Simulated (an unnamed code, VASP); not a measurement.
# Cross-check of W2SNO (W2NOS MXene bilayer, AA) between VASP and the unnamed code, part 2 of 2

Wanted: the spread between two codes on one cell, functional and k mesh. The structure shown is the start of the unnamed-code relaxation below; VASP solves that cell, so the two are compared at the walk's first step.

VASP 6.6.1 and the unnamed code.

So far: Starting point; the unnamed code: relaxation, PBE with D3(BJ).

## Step 3: VASP: single point, PBE with D3(BJ), start cell

Level of this step: PBE with D3(BJ), zero-moment start; plane waves and PAW (S, W, N, O) (VASP).

The same cell, functional, mesh and smearing now go to VASP, with its own data sets.

Lines of VASP's logs that name or quote its potential files are left out.

File INCAR:

```
SYSTEM = W2SNO
PREC = Accurate
ENCUT = 520
EDIFF = 1E-06
NELM = 200
ISMEAR = -1
SIGMA = 0.05
LREAL = .FALSE.
ALGO = Normal
GGA = PE
IVDW = 12
NBANDS = 44
ISPIN = 2
MAGMOM = -0 -0 0 0 0 0 -0 0 -0 -0
LASPH = .TRUE.
LMAXMIX = 4
LORBIT = 11
LWAVE = .FALSE.
LCHARG = .FALSE.
ISIF = 2
LDIPOL = .TRUE.
IDIPOL = 3
DIPOL = 0.5 0.5 0.503
LVHAR = .TRUE.
GGA_COMPAT = .FALSE.
NELMDL = -8
KPAR = 2
```

File POSCAR:

```
W2SNO
1.0
    3.0539080000      0.0000000000      0.0000000000
   -1.5269540000      2.6447620000      0.0000000000
    0.0000000000      0.0000000000     58.3842230000
S W N O
2 4 2 2
Direct
    0.3333333964      0.6666667927      0.3828088968
    0.3333333964      0.6666667927      0.5252636658
    0.6666667297      0.3333334594      0.4133584856
    0.3333333964      0.6666667927      0.4546364520
    0.6666667297      0.3333334594      0.5558132545
    0.3333333964      0.6666667927      0.5970912210
    0.0000000631      0.0000001260      0.4339974688
    0.0000000631      0.0000001260      0.5764522378
    0.6666667297      0.3333334594      0.4747363170
    0.6666667297      0.3333334594      0.6171911032
```

File KPOINTS:

```
Automatic mesh
0
Gamma
12 12 1
0 0 0
```

Potentials, in the order of the species: S, W, N and O (PBE family, release 64).

Launch:

```console
> mpirun -np 2 vasp_std
```

Numbers of over 12 decimals in the logs are rounded to 6 here.

What it wrote:

```text
[banner, memory and clock lines left out]
running    2 mpi-ranks, on    1 nodes
 distrk:  each k-point on    1 cores,    2 groups
 distr:  one band on    1 cores,    1 groups

 POSCAR found type information on POSCAR S W N O
 POSCAR found :  4 types and      10 ions
 LDA part: xc-table for (Slater+PW92), standard interpolation
|                                                                             |
|           W    W    AA    RRRRR   N    N  II  N    N   GGGG   !!!           |
|           W    W   A  A   R    R  NN   N  II  NN   N  G    G  !!!           |
|           W    W  A    A  R    R  N N  N  II  N N  N  G       !!!           |
|           W WW W  AAAAAA  RRRRR   N  N N  II  N  N N  G  GGG   !            |
|           WW  WW  A    A  R   R   N   NN  II  N   NN  G    G                |
|           W    W  A    A  R    R  N    N  II  N    N   GGGG   !!!           |
|                                                                             |
|     One of the lattice vectors is very long (>50 A), but AMIN is rather     |
|     large. This can spoil convergence since charge sloshing might occur     |
|     along the long lattice vector. If problems with convergence are         |
|     observed, try to decrease AMIN to a smaller value (e.g. 0.01).          |
|     Note: This warning only applies if the self-consistency cycle is        |
|     used.                                                                   |
|                                                                             |

 POSCAR, INCAR and KPOINTS ok, starting setup
 FFT: planning ... GRIDC
 FFT: planning ... GRID_SOFT
 FFT: planning ... GRID
 WAVECAR not read
 entering main loop
       N       E                     dE             d eps       ncg     rms          rms(c)
DAV:   1     0.480527012456E+03    0.48053E+03   -0.21985E+04  3488   0.102E+03
DAV:   2    -0.283022628042E+02   -0.50883E+03   -0.48274E+03  4912   0.251E+02
DAV:   3    -0.100989108251E+03   -0.72687E+02   -0.70938E+02  4176   0.102E+02
DAV:   4    -0.103770947412E+03   -0.27818E+01   -0.27151E+01  4544   0.220E+01
DAV:   5    -0.103861095549E+03   -0.90148E-01   -0.88601E-01  4708   0.351E+00
DAV:   6    -0.103863893555E+03   -0.27980E-02   -0.27904E-02  4448   0.638E-01
DAV:   7    -0.103864000604E+03   -0.10705E-03   -0.10701E-03  4712   0.114E-01
DAV:   8    -0.103864004939E+03   -0.43350E-05   -0.43342E-05  4328   0.231E-02    0.631E+01
DAV:   9    -0.937792600007E+02    0.10085E+02   -0.69018E+01  4352   0.355E+01    0.248E+01
DAV:  10    -0.820392710084E+03   -0.72661E+03   -0.55377E+03  6584   0.117E+02    0.137E+02
DAV:  11    -0.573489122874E+03    0.24690E+03   -0.45056E+02  4472   0.786E+01    0.987E+01
DAV:  12    -0.284611519958E+02    0.54503E+03   -0.36767E+03  6244   0.976E+01    0.502E+01
DAV:  13    -0.105584877971E+03   -0.77124E+02   -0.72636E+02  5420   0.949E+01    0.318E+01
DAV:  14    -0.102735156910E+03    0.28497E+01   -0.12545E+02  5800   0.369E+01    0.241E+01
[...]
DAV:  53    -0.910891295757E+02    0.83692E-02   -0.10440E-03  3800   0.833E-02    0.710E-01
DAV:  54    -0.910737653850E+02    0.15364E-01   -0.11215E-02  3768   0.301E-01    0.239E-01
DAV:  55    -0.910738379959E+02   -0.72611E-04   -0.11046E-03  4252   0.109E-01    0.198E-01
DAV:  56    -0.910738876387E+02   -0.49643E-04   -0.11460E-04  4456   0.364E-02    0.177E-01
DAV:  57    -0.910738510565E+02    0.36582E-04   -0.14933E-05  3944   0.181E-02    0.148E-01
DAV:  58    -0.910738508905E+02    0.16601E-06   -0.18734E-05  4056   0.134E-02    0.118E-01
DAV:  59    -0.910738700255E+02   -0.19135E-04   -0.46851E-06  3872   0.987E-03    0.118E-01
DAV:  60    -0.910738703604E+02   -0.33489E-06   -0.15811E-06  2700   0.480E-03
   1 F= -.94370078E+02 E0= -.94337134E+02  d E =-.658871E-01  mag=     0.0093
```

From OUTCAR (step 3):

```text
ion  position               nearest neighbor table
   1  0.333  0.667  0.383-   3 2.51   3 2.51   3 2.51
   2  0.333  0.667  0.525-   5 2.51   5 2.51   5 2.51
   3  0.667  0.333  0.413-   7 2.14   7 2.14   7 2.14   1 2.51   1 2.51   1 2.51   4 2.99   4 2.99
                             4 2.99
   4  0.333  0.667  0.455-   9 2.12   9 2.12   9 2.12   7 2.14   7 2.14   7 2.14   3 2.99   3 2.99
                             3 2.99
   5  0.667  0.333  0.556-   8 2.14   8 2.14   8 2.14   2 2.51   2 2.51   2 2.51   6 2.99   6 2.99
                             6 2.99
   6  0.333  0.667  0.597-  10 2.12  10 2.12  10 2.12   8 2.14   8 2.14   8 2.14   5 2.99   5 2.99
                             5 2.99
   7  0.000  0.000  0.434-   3 2.14   4 2.14   4 2.14   3 2.14   3 2.14   4 2.14
   8  0.000  0.000  0.576-   6 2.14   6 2.14   5 2.14   5 2.14   6 2.14   5 2.14
   9  0.667  0.333  0.475-   4 2.12   4 2.12   4 2.12
  10  0.667  0.333  0.617-   6 2.12   6 2.12   6 2.12

  LATTYP: Found a hexagonal cell.
 ALAT       =     3.0539080000
 C/A-ratio  =    19.1178722476

 Subroutine GETGRP returns: Found  6 space group operations
 (whereof  6 operations were pure point group operations)

The static configuration has the point symmetry C_3v.

 Found     19 irreducible k-points:

   k-points           NKPTS =     19   k-points in BZ     NKDIM =     19   number of bands    NBANDS=     44

   dimension x,y,z NGX =    24 NGY =   24 NGZ =  448
   dimension x,y,z NGXF=    48 NGYF=   48 NGZF=  896

   ENCUT  =  520.0 eV  38.22 Ry    6.18 a.u.   5.68  5.68108.56*2*pi/ulx,y,z

   NELECT =      58.0000    total number of electrons

 k-points in reciprocal lattice and weights: Automatic mesh
   0.00000000  0.00000000  0.00000000       0.007
   0.08333333 -0.00000000  0.00000000       0.042
   0.16666667 -0.00000000  0.00000000       0.042
   0.25000000 -0.00000000  0.00000000       0.042
   0.33333333 -0.00000000  0.00000000       0.042
   0.41666667  0.00000000  0.00000000       0.042
   0.50000000 -0.00000000  0.00000000       0.021
   0.08333333  0.08333333  0.00000000       0.042
   0.16666667  0.08333333  0.00000000       0.083
[...]
0.33333333  0.25000000  0.00000000       0.083
   0.33333333  0.33333333  0.00000000       0.014

 dipolmoment           0.000000      0.000000      0.045471 electrons x Angstroem

 average (electrostatic) potential at core
       1 -94.1202       2 -94.0948       3 -48.8978       4 -49.4021       5 -48.9022
       6 -49.4281       7 -73.1285       8 -73.1362       9 -78.6404      10 -78.5588

 E-fermi :  -1.8145

 spin component 1
 k-point     1 :       0.0000    0.0000    0.0000
  band No.  band energies     occupation
    ...
     26      -3.6514      1.00000
     27      -2.9979      1.00000
     28      -2.9979      1.00000
     29      -2.9773      1.00000
     30      -2.9773      1.00000
     31      -1.7563      0.23821
     32      -1.7563      0.23821
     33      -1.7495      0.21416
     34      -1.7495      0.21416
     35      -1.6960      0.08553
    ...

 k-point     2 :       0.0833   -0.0000    0.0000
  band No.  band energies     occupation
    ...
     28      -2.7900      1.00000
     29      -2.7673      1.00000
     30      -2.7615      1.00000
     31      -1.8609      0.71676
     32      -1.8286      0.57019
     33      -1.6481      0.03466
     34      -1.6457      0.03309
     35      -1.3811      0.00017
     36      -1.3515      0.00010
     37      -0.2367      0.00000
    ...

 k-point     3 :       0.1667   -0.0000    0.0000
  band No.  band energies     occupation
    ...
     28      -2.6091      1.00000
     29      -2.5879      1.00000
     30      -2.4657      1.00000
     31      -1.9484      0.93575
     32      -1.9256      0.90226
     33      -1.1661      0.00000
     34      -1.1640      0.00000
     35      -0.9138      0.00000
     36      -0.8492      0.00000
     37      -0.2753      0.00000
    ...

 k-point     4 :       0.2500   -0.0000    0.0000
  band No.  band energies     occupation
    ...
     28      -2.3496      0.99998
     29      -2.3393      0.99997
     30      -2.2427      0.99981
     31      -2.0143      0.98196
     32      -1.9683      0.95589
     33      -0.7422      0.00000
     34      -0.6063      0.00000
     35      -0.5759      0.00000
     36      -0.5649      0.00000
     37       0.1638      0.00000
    ...

 k-point     5 :       0.3333   -0.0000    0.0000
  band No.  band energies     occupation
    ...
     24      -5.1665      1.00000
     25      -4.0500      1.00000
     26      -4.0223      1.00000
     27      -2.2678      0.99988
     28      -2.2105      0.99964
     29      -1.7542      0.23047
     30      -1.7487      0.21149
     31      -1.7032      0.09749
     32      -1.6008      0.01375
     33      -0.4759      0.00000
    ...

 k-point     6 :       0.4167    0.0000    0.0000
  band No.  band energies     occupation
    ...
     24      -5.2807      1.00000
     25      -4.0557      1.00000
     26      -4.0234      1.00000
     27      -2.3648      0.99998
     28      -2.3111      0.99995
     29      -1.1000      0.00000
     30      -1.0941      0.00000
     31      -1.0389      0.00000
     32      -0.9854      0.00000
     33      -0.1259      0.00000
    ...

 Edisp (eV)   -3.29621

  Total      -2.60607    -2.60607    -6.26614     0.00000     0.00000     0.00000
  in kB      -8.85438    -8.85438   -21.28985     0.00000     0.00000     0.00000
  external pressure =      -13.00 kB  Pullay stress =        0.00 kB

  energy-cutoff  :      520.00
  volume of cell :      471.56
      direct lattice vectors                 reciprocal lattice vectors
     3.053908000  0.000000000  0.000000000     0.327449288  0.189052928  0.000000000
    -1.526954000  2.644762000  0.000000000     0.000000000  0.378105856  0.000000000
     0.000000000  0.000000000 58.384223000     0.000000000  0.000000000  0.017127915

 POSITION                                       TOTAL-FORCE (eV/Angst)
 -----------------------------------------------------------------------------------
      0.00000      1.76317     22.35000        -0.000000      0.000000      2.048126
      0.00000      1.76317     30.66711         0.000000      0.000000      2.037703
      1.52695      0.88159     24.13361         0.000000      0.000000     -3.112231
      0.00000      1.76317     26.54360         0.000000      0.000000      1.272604
      1.52695      0.88159     32.45072         0.000000      0.000000     -3.114406
      0.00000      1.76317     34.86071         0.000000      0.000000      1.300591
      0.00000      0.00000     25.33860        -0.000000      0.000000      0.556364
      0.00000      0.00000     33.65572        -0.000000      0.000000      0.548145
      1.52695      0.88159     27.71711        -0.000000      0.000000     -0.674680
      1.52695      0.88159     36.03422         0.000000     -0.000000     -0.862216
 -----------------------------------------------------------------------------------
    total drift:                               -0.000001     -0.001557     -0.001908

  FREE ENERGIE OF THE ION-ELECTRON SYSTEM (eV)
  ---------------------------------------------------
  free  energy   TOTEN  =       -94.3700780680 eV

  energy  without entropy=      -94.3041909308  energy(sigma->0) =      -94.33713450

 vacuum level on the upper side and lower side of the slab         4.030         3.019

 total charge
# of ion       s       p       d       tot
------------------------------------------
    1        1.372   2.294   0.000   3.667
    2        1.377   2.283   0.000   3.660
    3        0.533   0.681   4.273   5.487
    4        0.531   0.700   4.192   5.423
    5        0.535   0.684   4.271   5.489
    6        0.532   0.701   4.181   5.414
    7        1.230   2.553   0.000   3.783
    8        1.231   2.552   0.000   3.783
    9        1.575   3.387   0.000   4.962
   10        1.576   3.378   0.000   4.955
--------------------------------------------------
tot         10.493  19.213  16.916  46.623

 magnetization (x)
# of ion       s       p       d       tot
------------------------------------------
    1        0.000   0.000   0.000   0.000
    2       -0.000  -0.000   0.000  -0.000
    3       -0.000  -0.000  -0.000  -0.000
    4       -0.000  -0.000  -0.001  -0.001
    5        0.000   0.000   0.002   0.002
    6        0.000   0.000   0.003   0.003
    7       -0.000  -0.000   0.000  -0.000
    8        0.000   0.000   0.000   0.000
    9       -0.000   0.000   0.000   0.000
   10       -0.000   0.000   0.000   0.000
--------------------------------------------------
tot          0.000   0.000   0.004   0.004

[... 6 further parts left out ...]
```

This run allows spin, but its moments start at zero, where symmetry between the spins tends to hold them, although W can carry a moment.

## Step 4: Comparison

Known differences besides the potentials themselves: the unnamed code cuts the interaction across the vacuum, VASP repeats the sheet with a dipole correction (LDIPOL); the data sets hold 90 valence electrons in the unnamed code (on its default PAW (the set named soft_2) files) and 58 in VASP; the cutoff is 420 eV in the unnamed code and 520 eV in VASP. Total energies have different zeros and are not compared.

Forces (eV/Å; atoms numbered as in POSCAR):

| atom | unnamed code x, y, z | VASP x, y, z |
| --- | --- | --- |
| S1 | 0.000, 0.000, 1.999 | 0.000, 0.000, 2.048 |
| S2 | 0.000, 0.000, 1.989 | 0.000, 0.000, 2.038 |
| W3 | 0.000, 0.000, -3.066 | 0.000, 0.000, -3.112 |
| W4 | 0.000, 0.000, 1.291 | 0.000, 0.000, 1.273 |
| W5 | 0.000, 0.000, -3.071 | 0.000, 0.000, -3.114 |
| W6 | 0.000, 0.000, 1.309 | 0.000, 0.000, 1.301 |
| N7 | 0.000, 0.000, 0.579 | 0.000, 0.000, 0.556 |
| N8 | 0.000, 0.000, 0.570 | 0.000, 0.000, 0.548 |
| O9 | 0.000, 0.000, -0.715 | 0.000, 0.000, -0.675 |
| O10 | 0.000, 0.000, -0.884 | 0.000, 0.000, -0.862 |

The forces differ by 20 meV/Å r.m.s., which is 1.9 % of the r.m.s. force of 1.046 eV/Å (both taken over all components). VASP's last cycles still show a density residual of 1e-02, so its state may not be settled. At the cell compared the moments add up to 0.63 μB in the unnamed code and 0.01 μB in VASP, so unlike magnetic states are compared. Where the cell holds vacuum, a pressure given here is an average over it and none of the material.

## Step 5: What came out

| Quantity | Value |
| --- | --- |
| r.m.s. force difference (single point, PBE with D3(BJ), start cell) | 1.9 % of the r.m.s. force |

The r.m.s. force difference is 1.9 % of the r.m.s. force (single point, PBE with D3(BJ), start cell), within the 3 % picked in this series as the mark of a large difference. The data sets hold unlike numbers of valence electrons (90 in the unnamed code and 58 in VASP), so part of the differences may come from the potentials. The single point, PBE with D3(BJ), start cell pair compares unlike magnetic states, so its differences don't measure the programs. Such differences can come from data sets, numerical settings and the points named under the comparisons, not from the functional's error against experiment.

[Lines on the potential files, build, host, timing and source positions are cut from VASP's logs without a mark.]

[Logs are printed without paths, hosts, clocks, repeated set-up lines and the standing remarks that a program may print on its own settings, such as how far it seeks lower states.]

[Hosts, paths, dates, database ids (printed as entryN), source tags and the programs' standing remarks are cut or masked in the printed files.]

[VASP runs that did not converge can be left out without a line of their own.]
